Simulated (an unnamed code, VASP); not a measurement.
# SiGe2 in two plane-wave programs

Aim: how closely do two programs agree when they are given the same cell, functional and k mesh? The cell is generated by rule, not measured, and may not be a known phase. The cell is taken from a series of runs on this material, whose earlier steps may have relaxed, scaled, displaced or heated it; both programs get it as it stands.

Main program and level: unnamed code; plane waves, with VASP 6.6.1 beside it; PBEsol.

The structure was built from a prototype and need not be the compound's stable phase.

## Step 1: The structure

The structure is orthorhombic, space group Pnma (No. 62). The conventional cell has a = 8.654 Å, b = 4.327 Å, c = 6.119 Å, α = 90.00°, β = 90.00°, γ = 90.00°. Nearest to Si lie 8 Ge at 2.58 to 2.73 Å. Nearest to Ge lie 4 Si at 2.58 to 2.61 Å. Nearest to Ge lie 4 Si at 2.70 to 2.73 Å and 2 Ge at 2.87 Å. Farther neighbours are not listed.

## Step 2: unnamed code: single point, PBEsol, pair 1

The unnamed code runs on its default PAW (the set named soft_2) files.

With cell and atoms fixed, the geometry can't cause a difference; cores, projectors, grids and the points listed under the comparison can.

input.yaml reads:

```yaml
crystal:
  lattice:
    - [0.0, 3.0597254466, 3.0597254466]
    - [-6.1194508932, 0.0, 0.0]
    - [0.0, -6.1194508932, 6.1194508932]
  atoms:
    - { symbol: Si, position: [0.5, 0.5359509381, 0.25] }
    - { symbol: Si, position: [0.5, 0.4640490619, 0.75] }
    - { symbol: Si, position: [0.0, 0.0359509381, 0.5] }
    - { symbol: Si, position: [0.0, -0.0359509381, 0.0] }
    - { symbol: Ge, position: [0.5, 0.7348205288, -0.0166713179] }
    - { symbol: Ge, position: [0.5, 0.7651794712, 0.5166713179] }
    - { symbol: Ge, position: [0.0, 0.2651794712, 0.2333286821] }
    - { symbol: Ge, position: [0.0, 0.2348205288, 0.7666713179] }
    - { symbol: Ge, position: [0.5, 0.2348205288, 0.0166713179] }
    - { symbol: Ge, position: [0.5, 0.2651794712, 0.4833286821] }
    - { symbol: Ge, position: [0.0, 0.7651794712, 0.2666713179] }
    - { symbol: Ge, position: [0.0, 0.7348205288, 0.7333286821] }
kpoints:
  mp_grid: { grid: [8, 6, 4] }
hamiltonian:
  xc: pbesol
scf:
  occupations: { method: methfessel_paxton, width: 0.15 }
output:
  forces: true
  stress: true
  eigenvalues: true
```

Command:

```bash
> dft run input.yaml --threads 4 --pin off --max-ram 7168MiB --backend cpu --events-out ev --progress --plain --runs-dir out
```

Numbers of over 12 decimals in the logs are rounded to 6 here.

The log of the run:

```text
Engine: dft, aarch64-unknown-linux-gnu
Pseudopotentials: kind: paw
Pseudopotential: Si, paw, valence charge 4, recommended cutoff 420 eV (normal), Si.paw
Pseudopotential: Ge, paw, valence charge 14, recommended cutoff 420 eV (normal), Ge.paw
Functional definition: PBEsol
  exchange = pbesol_x
  correlation = pbesol_c
Crystal: 12 atoms, lattice volume = 229.159 Å³
Basis set: ecut = 420 eV, 4495 PW (Γ), exchange–correlation on 60×90×120 points (8 copies of the dense FFT grid, shifted against one another)
Bands: 77, of which v1, the nominal top of the filled ones, is band 64 counted from 1 (63 counted from 0)
Symmetry: 8 space group operations
Space group: Pnma (ITA 62), of the structure as read, at distance tolerance 6.1e-5 Å
k-points: 60 of 192
Non-local potential: Si, projectors of the file, l = 0: 2, l = 1: 2, l = 2: 2
Non-local potential: Ge, projectors of the file, l = 0: 2, l = 1: 2, l = 2: 3, l = 3: 1
PAW form: soft (Blöchl's): semilocal exchange-correlation on the pseudo side does not see the compensation charge
PAW frozen core: Si, regenerated for the run's functional, and the local potential with it (the file was generated under x = pbe(κ = 0.804, μ = 0.219515), c = pbe(β = 0.066725))
PAW frozen core: Ge, regenerated for the run's functional, and the local potential with it (the file was generated under x = pbe(κ = 0.804, μ = 0.219515), c = pbe(β = 0.066725))
PAW one-centre angular grid: Si, 110 points (default); XC on 64 Gauss nodes
PAW one-centre angular grid: Ge, 590 points (default); XC on 64 Gauss nodes
Initial density: superposition of atomic densities (neutral atoms: chi_scale 0, normalization atom), corrected by the library's trained network
Initial wavefunctions: pseudopotential atomic-orbital guess
Functional: x = pbesol(κ = 0.804, μ = 0.123457), c = pbesol(β = 0.046)
SCF iter   1: F=—  HF=-36510.012991 eV  |F-HF|=—  |Δ(HF+E_count)|=         —  Δρ=2.83e-3  dr2=4.49e-2  ethr=1.77e-3  ⟨swp⟩=5.6  Hψ=16679  notcnv=0
preconditioner: auto → LDOS  [metal: Δε(μ)=0.032 eV  Ē_g=19.737 eV  σ=0.150 eV  W_gap=0.18  n_scr=56 (ndim 8)  ℏωp=27.8 eV  f_vac=0.012  D(μ)=5.11/eV (n_scr^D=32)  β→1.0]
SCF iter   2: F=—  HF=-36509.997080 eV  |F-HF|=—  |Δ(HF+E_count)|=   1.59e-2  S|Δr|=    0.00e0  Δρ=1.18e-3  dr2=2.81e-3  ethr=3.51e-5  ⟨swp⟩=2.0  Hψ=9195  notcnv=0  defer=1
preconditioner: auto → Kerker (q_TF=auto, 2.476 Å⁻¹)  [metal: Δε(μ)=0.031 eV  Ē_g=19.799 eV  σ=0.150 eV  W_gap=0.17  n_scr=56 (ndim 8)  ℏωp=27.8 eV  f_vac=0.009  D(μ)=5.26/eV (n_scr^D=32)  β→0.5]
SCF iter   3: F=—  HF=-36509.995272 eV  |F-HF|=—  |Δ(HF+E_count)|=   1.81e-3  S|Δr|=    0.00e0  Δρ=4.84e-4  dr2=9.12e-4  ethr=2.20e-6  ⟨swp⟩=2.0  Hψ=8206  notcnv=0  defer=1
SCF iter   4: F=—  HF=-36509.994944 eV  |F-HF|=—  |Δ(HF+E_count)|=   3.28e-4  S|Δr|=    0.00e0  Δρ=2.33e-4  dr2=2.55e-4  ethr=7.13e-7  ⟨swp⟩=2.0  Hψ=7073  notcnv=0  defer=1
SCF iter   5: F=—  HF=-36509.994920 eV  |F-HF|=—  |Δ(HF+E_count)|=   2.34e-5  S|Δr|=    0.00e0  Δρ=8.10e-5  dr2=3.29e-5  ethr=1.99e-7  ⟨swp⟩=2.1  Hψ=5146  notcnv=0  defer=1
SCF iter   6: F=—  HF=-36509.995000 eV  |F-HF|=—  |Δ(HF+E_count)|=   7.97e-5  S|Δr|=    0.00e0  Δρ=3.48e-5  dr2=3.26e-6  ethr=2.57e-8  ⟨swp⟩=2.0  Hψ=8194  notcnv=0  defer=1
SCF iter   7: F=—  HF=-36509.994998 eV  |F-HF|=—  |Δ(HF+E_count)|=   2.08e-6  S|Δr|=    0.00e0  Δρ=9.57e-6  dr2=2.13e-7  ethr=2.55e-9  ⟨swp⟩=2.0  Hψ=8201  notcnv=0  defer=1
SCF iter   8: F=-36509.994998 eV  HF=-36509.994998 eV  |F-HF|=9.32e-9  |Δ(HF+E_count)|=   2.00e-7  S|Δr|=    0.00e0  Δρ=1.98e-6  dr2=9.35e-9  ethr=7.81e-11  ⟨swp⟩=9.4  Hψ=17992  notcnv=0
SCF 1 converged in 8 iterations: F = -36509.994998 eV  dr2 = 9.35e-9
  greatest PAW one-centre occupation: 0.998 electrons in one spin orbital (limit 2), on the Ge atom at site 8 (counted from 0), in its partial waves of l = 2
SCF converged after 8 iterations
Stability not checked: this state was not tested for a lower state beside it, because cold or Methfessel-Paxton smearing, or corrected tetrahedra, fill the levels in a way that the test cannot read (fill_not_monotonic; see scf.lower_state_search)
Free energy (F): -36509.994998 eV
Harris-Foulkes:  -36509.994998 eV  (|F-HF|=9.32e-9)
Internal energy: -36509.996225 eV  (E = F + TS)
E sigma→0 (E₀):  -36509.995305 eV
Entropy (-TS):   0.001227 eV (0.102 meV/atom)
Fermi energy:    9.607735 eV
--- Per-component energies (eV) ---
  E_band       = -1014.813202
  E_kinetic    = 1047.680862
  E_local      = -19141.046667  (includes V_loc(G=0)·N_el)
  E_nonlocal   = 3441.308431
  E_hartree    = 8407.513998
  E_xc         = -821.531743
  E_vxc        = -708.128275  (∫ρ·V_xc dr)
  E_paw        = -17802.504339  (= ΣΔE_a)
  E_vpaw       = -2469.657416  (= ΣTr[D̂ρ^β])
  E_aug_tail   = 0.002620  (compensation charges beyond the density's cutoff)
  E_ewald      = -11648.889120
  E_core_change = 7.469732  (= ΣΔE_core)
  E_smearing   = 0.001227  (= −TS)
  E_closure    = -0.000000  (closes the sum)
  Σ components = -36509.994998   (vs F -36509.994998, Δ=0.00e0)
--- Forces (eV/Å), atoms counted from 1 ---
  atom   1  Si    -0.02812537    -0.05489911     0.05489911
  atom   2  Si     0.02812537    -0.05489911     0.05489911
  atom   3  Si    -0.02812537     0.05489911    -0.05489911
  atom   4  Si     0.02812537     0.05489911    -0.05489911
  atom   5  Ge     0.09569153     0.01881554    -0.01881554
  atom   6  Ge     0.03303264    -0.07679088     0.07679088
  atom   7  Ge     0.03303264     0.07679088    -0.07679088
  atom   8  Ge     0.09569153    -0.01881554     0.01881554
  atom   9  Ge    -0.03303264    -0.07679088     0.07679088
  atom  10  Ge    -0.09569153     0.01881554    -0.01881554
  atom  11  Ge    -0.09569153    -0.01881554     0.01881554
  atom  12  Ge    -0.03303264     0.07679088    -0.07679088
  max |Σ_I F_I| component: 2.78e-17 eV/Å
--- Stress (GPa, compression-positive) ---
       -0.959874       0.000000      -0.000000
        0.000000      -0.420490       0.230625
       -0.000000       0.230625      -0.420490
  P = ⅓ Tr σ = -0.6003 GPa (-6.003 kbar)
--- Band table (eV; the first three rows and the last of 60) ---
  k-point 0: bands = [... 60 lower, 8.1067, 8.4602, 8.4604, 8.4926, 8.5498, 9.0958, 9.1631, 9.7164, ... 9 higher]
  k-point 1: bands = [... 60 lower, 8.1576, 8.3135, 8.3167, 8.6963, 8.9640, 9.4633, 10.0254, 10.2730, ... 9 higher]
  k-point 2: bands = [... 60 lower, 8.0383, 8.0383, 8.3288, 8.3288, 10.1445, 10.1445, 10.8516, 10.8516, ... 9 higher]
  k-point 59: bands = [... 60 lower, 8.3446, 8.3446, 8.3446, 8.3446, 11.0433, 11.0433, 11.0433, 11.0433, ... 9 higher]
```

Wall time 12 s (4 threads of Arm Neoverse V2, shared host).

The run ends at a pressure of -0.60 GPa, with forces up to 0.11 eV/Å.

## Step 3: VASP: single point, PBEsol, pair 1

The same cell, functional, mesh and smearing now go to VASP, with its own data sets.

Lines of VASP's logs that name or quote its potential files are left out.

INCAR reads:

```
SYSTEM = SiGe2
PREC = Accurate
ENCUT = 500
EDIFF = 1E-06
NELM = 120
ISMEAR = 1
SIGMA = 0.15
LREAL = .FALSE.
ALGO = Normal
GGA = PS
NBANDS = 79
LORBIT = 11
LWAVE = .FALSE.
LCHARG = .FALSE.
ISIF = 2
LASPH = .TRUE.
GGA_COMPAT = .FALSE.
KPAR = 2
```

POSCAR reads:

```
SiGe2
1.0
    0.0000000000      3.0597254466      3.0597254466
   -6.1194508932      0.0000000000      0.0000000000
    0.0000000000     -6.1194508932      6.1194508932
Si Ge
4 8
Direct
    0.5000000000      0.5359509381      0.2500000000
    0.5000000000      0.4640490619      0.7500000000
    0.0000000000      0.0359509381      0.5000000000
    0.0000000000      0.9640490619      0.0000000000
    0.5000000000      0.7348205288      0.9833286821
    0.5000000000      0.7651794712      0.5166713179
    0.0000000000      0.2651794712      0.2333286821
    0.0000000000      0.2348205288      0.7666713179
    0.5000000000      0.2348205288      0.0166713179
    0.5000000000      0.2651794712      0.4833286821
    0.0000000000      0.7651794712      0.2666713179
    0.0000000000      0.7348205288      0.7333286821
```

KPOINTS reads:

```
Automatic mesh
0
Gamma
8 6 4
0 0 0
```

The projector-augmented-wave data sets are Si and Ge_d (PBE family, release 64).

Command:

```bash
> mpirun -np 2 vasp_std
```

The log of the run:

```text
[banner, memory and clock lines left out]
running    2 mpi-ranks, on    1 nodes
 distrk:  each k-point on    1 cores,    2 groups
 distr:  one band on    1 cores,    1 groups

 POSCAR found type information on POSCAR SiGe
 POSCAR found :  2 types and      12 ions
|                                                                             |
|               ----> ADVICE to this user running VASP <----                  |
|                                                                             |
|     You enforced a specific xc type in the INCAR file but a different       |
|     [... a line on the potential file left out ...]
|     I HOPE YOU KNOW WHAT YOU ARE DOING!                                     |
|                                                                             |

 LDA part: xc-table for (Slater+PW92), standard interpolation
 POSCAR, INCAR and KPOINTS ok, starting setup
 FFT: planning ... GRIDC
 FFT: planning ... GRID_SOFT
 FFT: planning ... GRID
 WAVECAR not read
 entering main loop
       N       E                     dE             d eps       ncg     rms          rms(c)
DAV:   1     0.166135340426E+04    0.16614E+04   -0.52547E+04 11853   0.399E+03
DAV:   2     0.287268629420E+03   -0.13741E+04   -0.13173E+04  9480   0.113E+03
DAV:   3    -0.232270767811E+02   -0.31050E+03   -0.29613E+03  9743   0.261E+02
DAV:   4    -0.574951654330E+02   -0.34268E+02   -0.32503E+02 11355   0.882E+01
DAV:   5    -0.589416270716E+02   -0.14465E+01   -0.14263E+01 10826   0.196E+01    0.710E+00
DAV:   6    -0.586296544272E+02    0.31197E+00   -0.76959E-01 12579   0.572E+00    0.374E+00
DAV:   7    -0.585211779499E+02    0.10848E+00   -0.28798E-01 12064   0.365E+00    0.623E-01
DAV:   8    -0.585129956896E+02    0.81823E-02   -0.45626E-02 11673   0.385E+00    0.195E-01
DAV:   9    -0.585134986473E+02   -0.50296E-03   -0.93726E-03 14152   0.139E+00    0.999E-02
DAV:  10    -0.585136944516E+02   -0.19580E-03   -0.25405E-03 12068   0.578E-01    0.486E-02
DAV:  11    -0.585137324059E+02   -0.37954E-04   -0.44305E-04 12312   0.497E-01    0.127E-02
DAV:  12    -0.585137372847E+02   -0.48789E-05   -0.70425E-05 12922   0.194E-01    0.508E-03
DAV:  13    -0.585137388417E+02   -0.15570E-05   -0.15262E-05 10952   0.760E-02    0.151E-03
DAV:  14    -0.585137406915E+02   -0.18498E-05   -0.18780E-05  8379   0.444E-02    0.169E-03
DAV:  15    -0.585137406252E+02    0.66317E-07   -0.94966E-07  5993   0.347E-02
   1 F= -.58513741E+02 E0= -.58514145E+02  d E =0.121212E-02
```

Hardware: 2 MPI ranks of AMD EPYC 9R45 (Zen 5), shared host.

Parts of OUTCAR (step 3):

```text
ion  position               nearest neighbor table
   1  0.500  0.536  0.250-  11 2.58  11 2.58   5 2.61  10 2.61   6 2.70   7 2.73   7 2.73   9 2.73

  LATTYP: Found a simple orthorhombic cell.
 ALAT       =     4.3271052237
 B/A-ratio  =     1.4142135624
 C/A-ratio  =     2.0000000000

 Subroutine GETGRP returns: Found  8 space group operations
 (whereof  2 operations were pure point group operations)

The static configuration has the point symmetry C_1h.
 The point group associated with its full space group is D_2h.

 Found     60 irreducible k-points:

   k-points           NKPTS =     60   k-points in BZ     NKDIM =     60   number of bands    NBANDS=     79

   dimension x,y,z NGX =    32 NGY =   48 NGZ =   64
   dimension x,y,z NGXF=    64 NGYF=   96 NGZF=  128

   ENCUT  =  500.0 eV  36.75 Ry    6.06 a.u.   7.89 11.16 15.78*2*pi/ulx,y,z

   NELECT =     128.0000    total number of electrons

 k-points in reciprocal lattice and weights: Automatic mesh
   0.00000000  0.00000000  0.00000000       0.005
   0.12500000  0.00000000  0.00000000       0.010
   0.25000000  0.00000000  0.00000000       0.010
   0.37500000  0.00000000  0.00000000       0.010
   0.50000000  0.00000000  0.00000000       0.005
   0.00000000  0.16666667  0.00000000       0.010
   0.12500000  0.16666667  0.00000000       0.021
   0.25000000  0.16666667  0.00000000       0.021
   0.37500000  0.16666667  0.00000000       0.021
[...]
0.37500000  0.50000000  0.50000000       0.010
   0.50000000  0.50000000  0.50000000       0.005

 average (electrostatic) potential at core
       1 -83.1079       2 -83.1079       3 -83.1079       4 -83.1079       5 -72.4582
       6 -72.4799       7 -72.4799       8 -72.4582       9 -72.4799      10 -72.4582
      11 -72.4582      12 -72.4799

 E-fermi :   6.6312

 k-point     1 :       0.0000    0.0000    0.0000
  band No.  band energies     occupation
    ...
     63       5.4836      2.00000
     64       5.5162      2.00000
     65       5.5802      2.00000
     66       6.1189      2.00002
     67       6.1865      2.00023
     68       6.7382      0.07074
     69       6.8957     -0.03175
     70       8.9053     -0.00000
     71       9.0113     -0.00000
     72       9.6916      0.00000
    ...

 k-point     2 :       0.1250    0.0000    0.0000
  band No.  band energies     occupation
    ...
     62       5.4088      2.00000
     63       5.5487      2.00000
     64       5.6464      2.00000
     65       5.7003      2.00000
     66       6.5022      2.00758
     67       7.2236     -0.00000
     68       7.8115     -0.00000
     69       7.8398     -0.00000
     70       8.2556     -0.00000
     71       8.2769     -0.00000
    ...

 k-point     3 :       0.2500    0.0000    0.0000
  band No.  band energies     occupation
    ...
     60       4.9646      2.00000
     61       5.1403      2.00000
     62       5.2474      2.00000
     63       6.3655      2.03111
     64       6.4721      2.06061
     65       7.2082     -0.00000
     66       7.5862     -0.00000
     67       7.6242     -0.00000
     68       8.1928     -0.00000
     69       8.3768     -0.00000
    ...

  Total       -1.4108616     -0.6235603     -0.6235603      0.0000000      0.3273461      0.0000000
  in kB       -9.8641039     -4.3596507     -4.3596507      0.0000000      2.2886556      0.0000000
  external PRESSURE =      -6.1944684 kB  Pullay stress =       0.0000000 kB

  energy-cutoff  :      500.00
  volume of cell :      229.16
      direct lattice vectors                 reciprocal lattice vectors
     0.000000000  3.059725447  3.059725447     0.000000000  0.163413355  0.163413355
    -6.119450893  0.000000000  0.000000000    -0.163413355  0.000000000  0.000000000
     0.000000000 -6.119450893  6.119450893     0.000000000 -0.081706677  0.081706677

 POSITION                                       TOTAL-FORCE (eV/Angst)
 -----------------------------------------------------------------------------------
     -3.27973      0.00000      3.05973        -0.030101     -0.055395      0.055395
     -2.83973     -3.05973      6.11945         0.030101     -0.055395      0.055395
     -0.22000     -3.05973      3.05973        -0.030101      0.055395     -0.055395
     -5.89945      0.00000      0.00000         0.030101      0.055395     -0.055395
     -4.49670     -4.48757      7.54729         0.095299      0.019519     -0.019519
     -4.68248     -1.63188      4.69161         0.033058     -0.077917      0.077917
     -1.62275     -1.42784      1.42784         0.033058      0.077917     -0.077917
     -1.43697     -4.69161      4.69161         0.095299     -0.019519      0.019519
     -1.43697      1.42784      1.63188        -0.033058     -0.077917      0.077917
     -1.62275     -1.42784      4.48757        -0.095299      0.019519     -0.019519
     -4.68248     -1.63188      1.63188        -0.095299     -0.019519      0.019519
     -4.49670     -4.48757      4.48757        -0.033058      0.077917     -0.077917
 -----------------------------------------------------------------------------------
    total drift:                               -0.000000     -0.000000      0.000000

  FREE ENERGIE OF THE ION-ELECTRON SYSTEM (eV)
  ---------------------------------------------------
  free  energy   TOTEN  =       -58.5137406252 eV

  energy  without entropy=      -58.5149527473  energy(sigma->0) =      -58.51414467

 total charge
# of ion       s       p       d       tot
------------------------------------------
    1        0.816   0.749   0.000   1.565
    2        0.816   0.749   0.000   1.565
    3        0.816   0.749   0.000   1.565
    4        0.816   0.749   0.000   1.565
    5        1.229   1.019  10.036  12.284
    6        1.251   0.954  10.031  12.237
    7        1.251   0.954  10.031  12.237
    8        1.229   1.019  10.036  12.284
    9        1.251   0.954  10.031  12.237
   10        1.229   1.019  10.036  12.284
   11        1.229   1.019  10.036  12.284
   12        1.251   0.954  10.031  12.237
--------------------------------------------------
tot         13.183  10.891  80.268 104.342

[... 3 further parts left out ...]
```

The run ends at a pressure of -0.62 GPa, with forces up to 0.12 eV/Å.

## Step 4: Differences

Known differences besides the potentials themselves: the cutoff is 420 eV in the unnamed code and 500 eV in VASP; the unnamed code makes its cores anew for this functional, VASP keeps those of its PBE data sets. Total energies have different zeros and are not compared.

Both answers:

```tsv
quantity	unnamed code	VASP	difference
pressure (GPa)	-0.60	-0.62	+0.02
```

Forces on 10 of the 12 atoms, those with the largest forces and the largest differences (eV/Å; atoms numbered as in POSCAR):

```tsv
atom	unnamed code x, y, z	VASP x, y, z
Si1	-0.028, -0.055, 0.055	-0.030, -0.055, 0.055
Si2	0.028, -0.055, 0.055	0.030, -0.055, 0.055
Si3	-0.028, 0.055, -0.055	-0.030, 0.055, -0.055
Ge6	0.033, -0.077, 0.077	0.033, -0.078, 0.078
Ge7	0.033, 0.077, -0.077	0.033, 0.078, -0.078
Ge8	0.096, -0.019, 0.019	0.095, -0.020, 0.020
Ge9	-0.033, -0.077, 0.077	-0.033, -0.078, 0.078
Ge10	-0.096, 0.019, -0.019	-0.095, 0.020, -0.020
Ge11	-0.096, -0.019, 0.019	-0.095, -0.020, 0.020
Ge12	-0.033, 0.077, -0.077	-0.033, 0.078, -0.078
```

The forces differ by 0.9 meV/Å r.m.s., which is 1.6 % of the r.m.s. force of 0.058 eV/Å (both taken over all components).

(Part 1 of 2 ends here.)

[Lines on the potential files, build, host, timing and source positions are cut from VASP's logs without a mark.]

[Logs are printed without paths, hosts, clocks, repeated set-up lines and the standing remarks that a program may print on its own settings, such as how far it seeks lower states.]

[Hosts, paths, dates, database ids (printed as entryN), source tags and the programs' standing remarks are cut or masked in the printed files.]

[VASP runs that did not converge can be left out without a line of their own.]
